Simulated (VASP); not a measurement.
Consider the following.

```xyz
3
Lattice="0.0000 2.7730 2.7698 2.7641 0.0000 2.7698 2.7641 2.7730 0.0000" Properties=species:S:1:pos:R:3 pbc="T T T"
Si     1.3821     1.3865     1.3849
Si     4.1462     4.1595     4.1547
Ni     0.0402     0.0000     0.0000
```

The numbers are results of PBE GGA, VASP's PBE PAW potentials (set 64) (plane waves; VASP), not measurements. Run with 400 eV cut-off, 9×9×9 Γ-centred mesh, first-order Methfessel-Paxton smearing of 0.10 eV, potentials Si Ni.

**Question.** Which forces act on the atoms, in eV/Å?

**Answer.** 
| atom | Fx | Fy | Fz |
|---|---|---|---|
| Si1 | 0.153 | 0.000 | 0.000 |
| Si2 | 0.153 | 0.000 | 0.000 |
| Ni3 | -0.306 | 0.000 | 0.000 |

**Question.** Give the stress tensor in GPa (positive for a compressed cell).

**Answer.** 
```
-6.28   0.00   0.00
 0.00  -6.42   0.00
 0.00   0.00  -6.34
```
The pressure is its mean diagonal, -6.35 GPa.

The compound is NiSi2 in the fluorite structure. The cell was not relaxed at this level, atoms are displaced from their ideal sites. The run is not spin-polarised, so no magnetic state was tried.
